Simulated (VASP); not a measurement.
OSZICAR of a VASP run on Ca (fcc):

OSZICAR:
```
       N       E                     dE             d eps       ncg     rms          rms(c)
DAV:   1     0.523927834923E+02    0.52393E+02   -0.45676E+03   368   0.823E+02
DAV:   2    -0.905268046402E+00   -0.53298E+02   -0.53129E+02   372   0.211E+02
DAV:   3    -0.187082742194E+01   -0.96556E+00   -0.96427E+00   546   0.297E+01
DAV:   4    -0.192509888647E+01   -0.54271E-01   -0.54154E-01   568   0.495E+00
DAV:   5    -0.192533836644E+01   -0.23948E-03   -0.23944E-03   543   0.322E-01    0.226E+00
DAV:   6    -0.192194422803E+01    0.33941E-02   -0.97820E-03   472   0.126E+00    0.138E+00
DAV:   7    -0.192152972682E+01    0.41450E-03   -0.15434E-02   432   0.173E+00    0.995E-02
DAV:   8    -0.192119687216E+01    0.33285E-03   -0.18328E-03   429   0.446E-01    0.217E-02
DAV:   9    -0.192121536282E+01   -0.18491E-04   -0.14441E-04   610   0.864E-02    0.607E-03
DAV:  10    -0.192121414367E+01    0.12192E-05   -0.11342E-05   471   0.380E-02    0.187E-03
DAV:  11    -0.192121299678E+01    0.11469E-05   -0.60490E-07   352   0.933E-03    0.134E-03
DAV:  12    -0.192121309029E+01   -0.93504E-07   -0.12089E-07   227   0.329E-03
   1 F= -.19212131E+01 E0= -.19221974E+01  d E =0.295300E-02
```

### Question
Which electronic solver shows in the log?

### Answer
It is blocked Davidson (ALGO = Normal, or the opening steps of other solvers). The INCAR had ALGO = Normal.

### Question
Can the final energy be trusted as converged?

### Answer
Only as far as the electronic loop goes: the last energy change is below EDIFF. The log doesn't show whether the energy is converged with the k-mesh, which matters in a metal. The run had EDIFF = 1E-6, NELM = 100 (PBE GGA, plane waves, VASP's PBE PAW potentials (set 64)).

The crystal is elemental Ca in the fcc structure. The cell was not relaxed at this level. The run is one of a series of settings (KPOINTS 7×7×7 Monkhorst-Pack mesh against the base run), some of them coarse on purpose.
